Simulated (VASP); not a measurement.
# BH₂F: training a force field on the fly

BH₂F, molecule in box, 4 atoms in the cell. PBE, machine-learned force field trained on the fly; PAW potentials B, F, H (PBE set).

## Input

INCAR.step1:
```
  ALGO = Fast
  ANDERSEN_PROB = 0.1
  EDIFF = 1E-5
  ENCUT = 400
  IBRION = 0
  ISIF = 2
  ISMEAR = 0
  ISYM = 0
  LCHARG = False
  LREAL = False
  LWAVE = False
  MDALGO = 1
  ML_CTIFOR = 1E-6
  ML_ICRITERIA = 0
  ML_LMLFF = True
  ML_MODE = train
  ML_NMDINT = 1
  ML_WTSIF = 1E-10
  NELM = 100
  NELMIN = 4
  NSW = 160
  POTIM = 0.7
  PREC = Normal
  RANDOM_SEED = 228131 0 0
  SIGMA = 0.05
  TEBEG = 300
```

INCAR.step2:
```
  ALGO = Fast
  EDIFF = 1E-5
  ENCUT = 400
  IBRION = 0
  ISIF = 2
  ISMEAR = 0
  ISYM = 0
  LANGEVIN_GAMMA = 10 10 10
  LCHARG = False
  LREAL = False
  LWAVE = False
  MDALGO = 3
  ML_CTIFOR = 0.02
  ML_LMLFF = True
  ML_MODE = train
  ML_NMDINT = 2
  ML_WTSIF = 1E-10
  NELM = 100
  NELMIN = 4
  NSW = 2500
  POTIM = 0.7
  PREC = Normal
  RANDOM_SEED = 487044 0 0
  SIGMA = 0.05
  TEBEG = 180
  TEEND = 375
```

INCAR.step3:
```
  ALGO = Fast
  EDIFF = 1E-5
  ENCUT = 400
  ISMEAR = 0
  ISYM = 0
  LCHARG = False
  LREAL = False
  LWAVE = False
  ML_LMLFF = True
  ML_MODE = refit
  NELM = 100
  NELMIN = 4
  PREC = Normal
  SIGMA = 0.05
```

INCAR.step4:
```
  ENCUT = 400
  IBRION = -1
  ISMEAR = 0
  ISYM = 0
  LCHARG = False
  LWAVE = False
  ML_LMLFF = True
  ML_MODE = run
  NSW = 0
  NWRITE = 2
  PREC = Normal
  SIGMA = 0.05
```

INCAR.step5:
```
  ALGO = Fast
  EDIFF = 1E-5
  ENCUT = 400
  ISMEAR = 0
  ISYM = 0
  LCHARG = False
  LREAL = False
  LWAVE = False
  NELM = 100
  NELMIN = 4
  PREC = Normal
  SIGMA = 0.05
```

INCAR.step6:
```
  EDIFFG = -2E-4
  ENCUT = 400
  IBRION = 2
  ISIF = 2
  ISMEAR = 0
  ISYM = 0
  LCHARG = False
  LWAVE = False
  ML_LMLFF = True
  ML_MODE = run
  NSW = 300
  NWRITE = 0
  PREC = Normal
  SIGMA = 0.05
```

INCAR.step9, as INCAR.step6 but for:
```
- EDIFFG = -2E-4
- IBRION = 2
- ISIF = 2
- NSW = 300
+ IBRION = 5
+ NFREE = 2
+ NSW = 1
+ POTIM = 0.01
```

KPOINTS:
```
k-points
0
Gamma
  1 1 1
```

POSCAR.step1:
```
BH2F
1.0
    8.5000000000      0.0000000000      0.0000000000
    0.0000000000      8.0000000000      0.0000000000
    0.0000000000      0.0000000000      7.5000000000
B F H
1 1 2
Direct
    0.4939235300      0.4844687600      0.5076066600
    0.6219823500      0.4478812600      0.5983666600
    0.3780176500      0.4038312500      0.5365400100
    0.5011588300      0.5961687500      0.4016333400
```

Commands (each step's output is kept before the next begins):
```
cat potpaw_PBE.64/B/POTCAR potpaw_PBE.64/F/POTCAR potpaw_PBE.64/H/POTCAR > POTCAR
cp INCAR.step1 INCAR
cp POSCAR.step1 POSCAR
mpirun -np 4 vasp_gam > vasp.out
cp ML_ABN ../ML_AB
cp CONTCAR POSCAR
cp ../ML_AB ML_AB
cp INCAR.step2 INCAR
mpirun -np 4 vasp_gam > vasp.out
cp ML_ABN ../ML_AB
cp CONTCAR POSCAR
cp ../ML_AB ML_AB
cp INCAR.step3 INCAR
mpirun -np 4 vasp_gam > vasp.out
cp ML_FFN ../ML_FF
cp ../ML_FF ML_FF
rm ML_AB
cp INCAR.step4 INCAR
mpirun -np 4 vasp_gam > vasp.out
cp INCAR.step5 INCAR
mpirun -np 4 vasp_gam > vasp.out
cp INCAR.step6 INCAR
mpirun -np 4 vasp_gam > vasp.out
cp CONTCAR ../POSCAR.min
cp CONTCAR POSCAR
cp INCAR.step5 INCAR
mpirun -np 4 vasp_gam > vasp.out
cp INCAR.step4 INCAR
mpirun -np 4 vasp_gam > vasp.out
cp INCAR.step9 INCAR
mpirun -np 4 vasp_gam > vasp.out
# HESSEMAT: energy, positions and Cartesian Hessian from this step
cp HESSEMAT ../HESSEMAT
```

## Result

- Force error of the fit (eV/Å): 0.032
- Energy error of the fit (eV/atom): 0.0009
- DFT steps: 164

The training runs are MD at 180 to 375 K, 1.9 ps in all.

Between the relaxed minimum and a frame of the training run, the force field gives 0.268 eV and DFT 0.138 eV.

So the force field is off by 0.13 eV there.

ML_LOGFILE.step1:
```
# STATUS This line describes the overall status of each step.
# STATUS
# STATUS nstep ..... MD time step or input structure counter
# STATUS state ..... One-word description of step action
# STATUS             - "accurate"  (1) : Errors are low, force field is used
# STATUS             - "threshold" (2) : Errors exceeded threshold, structure is sampled from ab initio
# STATUS             - "learning"  (3) : Stored configurations are used for training force field
# STATUS             - "critical"  (4) : Errors are high, ab initio sampling and learning is enforced
# STATUS             - "predict"   (5) : Force field is used in prediction mode only, no error checking
# STATUS             - "predfast"  (6) : Prediction mode only, no error checking, no error estimates
# STATUS             - "interval"  (7) : Errors exceeded threshold, but too close to last sampling (ML_NMDINT)
# STATUS is ........ Integer representation of above one-word description (integer in parenthesis)
# STATUS doabin .... Perform ab initio calculation (T/F)
# STATUS iff ....... Force field available (T/F, False after startup hints to possible convergence problems)
[... 34 lines left out ...]
BEEF                  157   6.74106987E-06   3.07212681E-03   1.55867622E-03   1.00000000E-06   3.41870202E-02   2.15664696E-02
BEEF                  158   6.68634691E-06   3.00271819E-03   1.55626735E-03   1.00000000E-06   3.50328056E-02   2.22265091E-02
BEEF                  159   7.16455050E-06   3.17801669E-03   1.62362844E-03   1.00000000E-06   3.65131341E-02   2.29939834E-02
BEEF                  160   7.43914386E-06   3.49247606E-03   1.69050112E-03   1.00000000E-06   3.78725281E-02   2.37472841E-02
ERR                   157   5.95271939E-05   6.06754286E-03   2.85639260E+00
ERR                   158   5.94344119E-05   6.08906261E-03   2.87979824E+00
ERR                   159   6.43306152E-05   6.13786122E-03   2.87815584E+00
ERR                   160   6.63320881E-05   6.16761686E-03   2.87212857E+00
```

ML_LOGFILE.step2:
```
# STATUS This line describes the overall status of each step.
# STATUS
# STATUS nstep ..... MD time step or input structure counter
# STATUS state ..... One-word description of step action
# STATUS             - "accurate"  (1) : Errors are low, force field is used
# STATUS             - "threshold" (2) : Errors exceeded threshold, structure is sampled from ab initio
# STATUS             - "learning"  (3) : Stored configurations are used for training force field
# STATUS             - "critical"  (4) : Errors are high, ab initio sampling and learning is enforced
# STATUS             - "predict"   (5) : Force field is used in prediction mode only, no error checking
# STATUS             - "predfast"  (6) : Prediction mode only, no error checking, no error estimates
# STATUS             - "interval"  (7) : Errors exceeded threshold, but too close to last sampling (ML_NMDINT)
# STATUS is ........ Integer representation of above one-word description (integer in parenthesis)
# STATUS doabin .... Perform ab initio calculation (T/F)
# STATUS iff ....... Force field available (T/F, False after startup hints to possible convergence problems)
[... 31 lines left out ...]
SPRSC                2370       163       163 B         37        35 F         34        34 H         65        64
BEEF                 2497   6.81351416E-05   5.45874018E-03   2.96059383E-03   2.00000000E-02   7.02037615E-02   3.56821452E-02
BEEF                 2498   6.97664168E-05   5.62022247E-03   3.02738686E-03   2.00000000E-02   7.05558335E-02   3.59623194E-02
BEEF                 2499   7.09485319E-05   5.94102842E-03   3.26681578E-03   2.00000000E-02   7.12462398E-02   3.64912138E-02
BEEF                 2500   7.15827892E-05   6.58218239E-03   3.65931410E-03   2.00000000E-02   7.20413085E-02   3.71926175E-02
ERR                     0   6.61725122E-05   6.15493069E-03   2.86871636E+00
ERR                  2370   6.48541126E-05   5.99942391E-03   2.97055399E+00
```

ML_LOGFILE.step3:
```
# STATUS This line describes the overall status of each step.
# STATUS
# STATUS nstep ..... MD time step or input structure counter
# STATUS state ..... One-word description of step action
# STATUS             - "accurate"  (1) : Errors are low, force field is used
# STATUS             - "threshold" (2) : Errors exceeded threshold, structure is sampled from ab initio
# STATUS             - "learning"  (3) : Stored configurations are used for training force field
# STATUS             - "critical"  (4) : Errors are high, ab initio sampling and learning is enforced
# STATUS             - "predict"   (5) : Force field is used in prediction mode only, no error checking
# STATUS             - "predfast"  (6) : Prediction mode only, no error checking, no error estimates
# STATUS             - "interval"  (7) : Errors exceeded threshold, but too close to last sampling (ML_NMDINT)
# STATUS is ........ Integer representation of above one-word description (integer in parenthesis)
# STATUS doabin .... Perform ab initio calculation (T/F)
# STATUS iff ....... Force field available (T/F, False after startup hints to possible convergence problems)
[... 20 lines left out ...]
# BEEF bee_ave_stress ... Bayesian error estimate of stresses (average) (kB)
# BEEF              nstep       bee_energy    bee_max_force    bee_ave_force        threshold   bee_max_stress   bee_ave_stress
# BEEF                  2                3                4                5                6                7                8
# SPRSC This line shows the results of sparsification regarding the number
# SPRSC of reference structures and local reference configurations.
# SPRSC
STATUS                  0  learning  3      T      F         0         0
STATUS                  1  accurate  1      F      T         1         1
SPRSC                   0       163       163 B         35        35 F         34        34 H         64        64
ERR                     0   8.86176803E-04   3.20242535E-02   2.23559357E-01
```

Limits: the nuclei move classically; the refit leaves out ML_WTSIF, which the training sets, so it also fits the stress of the vacuum and its force errors grow; set it there too.

VASP 6.6.1 took 194 s on 4 cores (Intel Xeon Platinum 8488C (Sapphire Rapids)), a shared host.
